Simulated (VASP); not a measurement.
All values below come from PBEsol GGA, VASP's PBE PAW potentials (set 64) (plane waves; VASP 6.6.1).

The input files of a VASP run:

KPOINTS:
```
Automatic mesh
0
Gamma
7 7 7
0 0 0
```

INCAR:
```
! general
SYSTEM  = CrCuO2
PREC    = Accurate
ENCUT   = 400
LREAL   = .FALSE.
LASPH   = .TRUE.

! electronic loop
EDIFF   = 1E-6
NELM    = 100
ALGO    = Normal
LMAXMIX = 4

! smearing
ISMEAR  = 0
SIGMA   = 0.2

! functional
GGA     = PS

! spin
ISPIN   = 2
MAGMOM  = 0.0 3.0 0.0 0.0

! ions
ISIF    = 2

! output
LWAVE   = .FALSE.
LCHARG  = .FALSE.
LORBIT  = 11
```

File POSCAR:
```
CrCuO2
1
    1.5036310000     0.8681220000     5.6697060000
   -1.5036310000     0.8681220000     5.6697060000
    0.0000000000    -1.7362440000     5.6697060000
Cu Cr O
1 1 2
Direct
  0.0000000000   0.0000000000   0.0000000000
  0.5000000000   0.5000000000   0.5000000000
  0.1066000000   0.1066000000   0.1066000000
  0.8934000000   0.8934000000   0.8934000000
```

POTCAR, in this order: Cu Cr_pv O (PBE.64 set). Program: vasp_std.

Output of the run:

OSZICAR:
```
       N       E                     dE             d eps       ncg     rms          rms(c)
DAV:   1     0.314295804971E+03    0.31430E+03   -0.16622E+04  4296   0.171E+03
DAV:   2    -0.517753335019E+01   -0.31947E+03   -0.30365E+03  4392   0.426E+02
DAV:   3    -0.352766288781E+02   -0.30099E+02   -0.29334E+02  4936   0.140E+02
DAV:   4    -0.362413258276E+02   -0.96470E+00   -0.96283E+00  4807   0.263E+01
DAV:   5    -0.362837053035E+02   -0.42379E-01   -0.42372E-01  5739   0.531E+00    0.232E+01
DAV:   6    -0.324166090945E+02    0.38671E+01   -0.47759E+01  5818   0.120E+02    0.142E+01
DAV:   7    -0.305850031965E+02    0.18316E+01   -0.94258E+00  5430   0.102E+02    0.801E+00
DAV:   8    -0.306730799938E+02   -0.88077E-01   -0.15007E+00  4490   0.805E+00    0.476E+00
DAV:   9    -0.306287335912E+02    0.44346E-01   -0.12210E-01  6650   0.776E+00    0.935E-01
DAV:  10    -0.306305338399E+02   -0.18002E-02   -0.49762E-02  5574   0.345E+00    0.480E-01
DAV:  11    -0.306288798908E+02    0.16539E-02   -0.87867E-03  5834   0.259E+00    0.136E-01
DAV:  12    -0.306288915264E+02   -0.11636E-04   -0.13388E-03  5615   0.600E-01    0.121E-01
DAV:  13    -0.306288877240E+02    0.38024E-05   -0.32518E-04  6404   0.414E-01    0.299E-02
DAV:  14    -0.306288886128E+02   -0.88883E-06   -0.52963E-05  5791   0.124E-01    0.202E-02
DAV:  15    -0.306288890416E+02   -0.42875E-06   -0.63527E-06  5083   0.409E-02
   1 F= -.30628889E+02 E0= -.30628886E+02  d E =-.646341E-05  mag=     3.0000
```

**OUTCAR**
```
------------------------ aborting loop because EDIFF is reached ----------------------------------------
  FORCE on cell =-STRESS in cart. coord.  units (eV):
  Direction    XX          YY          ZZ          XY          YZ          ZX
  --------------------------------------------------------------------------------------
  Total       -3.3112080     -3.3112098     -2.1097049      0.0000000     -0.0000000      0.0000000
  in kB     -119.4711993   -119.4712647    -76.1199460      0.0000000     -0.0000000      0.0000000
  external PRESSURE =    -105.0208033 kB  Pullay stress =       0.0000000 kB
  volume of cell :       44.41
      direct lattice vectors                 reciprocal lattice vectors
     1.503631000  0.868122000  5.669706000     0.332528393  0.191985305  0.058791996
    -1.503631000  0.868122000  5.669706000    -0.332528393  0.191985305  0.058791996
     0.000000000 -1.736244000  5.669706000     0.000000000 -0.383970609  0.058791996
  FREE ENERGIE OF THE ION-ELECTRON SYSTEM (eV)
  ---------------------------------------------------
  free  energy   TOTEN  =       -30.6288890416 eV

  energy  without entropy=      -30.6288825782  energy(sigma->0) =      -30.62888581

 total charge

# of ion       s       p       d       tot
------------------------------------------
    1        0.449   0.347   9.213  10.009
    2        0.281   6.327   4.073  10.681
    3        1.572   3.487   0.000   5.059
    4        1.572   3.487   0.000   5.059
--------------------------------------------------
tot          3.875  13.647  13.286  30.808

 magnetization (x)

# of ion       s       p       d       tot
------------------------------------------
    1        0.018   0.009  -0.004   0.023
    2        0.025   0.026   2.796   2.848
    3       -0.002  -0.012   0.000  -0.013
    4       -0.002  -0.012   0.000  -0.013
--------------------------------------------------
tot          0.040   0.011   2.793   2.844
```
(Selected blocks of OUTCAR.)

### OUTCAR
```
 val. band max:        5.6881281713   @ k =  -0.2857   0.4286   0.1429

 cond. band min:       6.7053207089   @ k =   0.4286   0.4286   0.1429


 Fermi energy:         6.2216503881

 spin component 1

 k-point     1 :       0.0000    0.0000    0.0000
  band No.  band energies     occupation
      1     -38.5263      1.00000
      2     -38.4716      1.00000
      3     -38.4716      1.00000
      4     -14.4176      1.00000
      5     -12.9674      1.00000
      6      -2.5674      1.00000
      7      -0.0474      1.00000
      8      -0.0474      1.00000
      9       1.6618      1.00000
     10       1.7798      1.00000
     11       2.8448      1.00000
     12       2.8448      1.00000
     13       3.5937      1.00000
     14       3.5937      1.00000
     15       3.8162      1.00000
     16       3.8162      1.00000
     17       4.5745      1.00000
     18       4.5745      1.00000
     19       4.9378      1.00000
     20       7.9452      0.00000
     21       8.3806      0.00000
     22       8.3806      0.00000
     23      11.1404      0.00000

 k-point     2 :       0.1429    0.0000    0.0000
  band No.  band energies     occupation
      1     -38.5208      1.00000
      2     -38.5028      1.00000
      3     -38.4785      1.00000
      4     -14.2292      1.00000
      5     -12.9843      1.00000
      6      -2.2979      1.00000
      7      -0.4634      1.00000
      8       0.0808      1.00000
      9       1.3694      1.00000
     10       1.9841      1.00000
     11       2.3714      1.00000
     12       2.5678      1.00000
     13       3.5668      1.00000
     14       3.7126      1.00000
     15       3.8235      1.00000
     16       3.8566      1.00000
     17       4.7493      1.00000
     18       4.9543      1.00000
     19       5.0230      1.00000
     20       7.8884      0.00000
     21       8.2653      0.00000
     22       8.2931      0.00000
     23      11.1406      0.00000
...
```

At this cut-off the stress carries a Pulay error, which pulls relaxed volumes low. The moments were started parallel, and other spin orders were not tried in this run.

The structure was generated: CrCuO2 was put into an ordered model structure, which need not be its known phase. The cell was not relaxed at this level. The run is one of a series of settings (GGA = PS against the base run), some of them coarse on purpose.
